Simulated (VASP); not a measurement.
Write the native input for VASP 6.6.1 that does the following.

| Item | Value |
| --- | --- |
| Task | single point |
| Functional | LDA |
| Potentials or basis | VASP PAW LDA potentials, release 64 (V_sv, Se) |
| Cutoff | 520 eV |
| k mesh | 5 × 5 × 5 |
| Occupations | gaussian, width 0.05 eV |
| Spin | collinear spin, random start |
| Starting moments | [1.4, 0.0] μB |
| Hubbard terms | V d U = 7 eV |
| Further INCAR settings | ALGO = Fast; EDIFF = 1e-07 |

The structure of VSe lies in POSCAR:

```
VSe
1.0
    0.0000000000      3.0265211600      3.0265211600
    3.0265211600      0.0000000000      3.0265211600
    3.0265211600      3.0265211600      0.0000000000
V Se
1 1
Direct
    0.0000000000      0.0000000000      0.0000000000
    0.2500000000      0.2500000000      0.2500000000
```

The cell comes from a database or a generator and needn't be the stable form of this composition.

The input as run:

INCAR

```
SYSTEM = VSe
PREC = Accurate
ENCUT = 520
EDIFF = 1E-7
ISMEAR = 0
SIGMA = 0.05
LREAL = .FALSE.
LASPH = .TRUE.
NELM = 150
ALGO = Fast
ISIF = 2
LWAVE = .FALSE.
LCHARG = .TRUE.
ISPIN = 2
MAGMOM = 1.4 0
LORBIT = 11
LMAXMIX = 4
LDAU = .TRUE.
LDAUTYPE = 2
LDAUL = 2 -1
LDAUU = 7 0
LDAUJ = 0 0
LDAUPRINT = 1
LELF = .TRUE.
LVHAR = .TRUE.
```

KPOINTS

```
regular mesh
0
G
  5 5 5
  0 0 0
```

Potentials or basis: VASP PAW LDA potentials, release 64 (V_sv, Se).

Run with:

```sh
$ cat potpaw_LDA.64/V_sv/POTCAR potpaw_LDA.64/Se/POTCAR > POTCAR
$ mpirun -np 1 vasp_std > vasp.out
```

Results of the run:

- Pressure: -5.4 GPa
- Band gap on the k mesh: none (metal or under the smearing width)
- Net moment: 3.00 μB per cell
- Site moments: V +2.75; Se -0.13 μB
- Valence electrons inside the program's atomic spheres: V 11.26; Se 3.90

Wall time 21 s on 1 thread of Intel(R) Xeon(R) Platinum 8375C CPU @ 2.90GHz (Ice Lake), with other jobs on the host, peak memory 0.16 GiB.
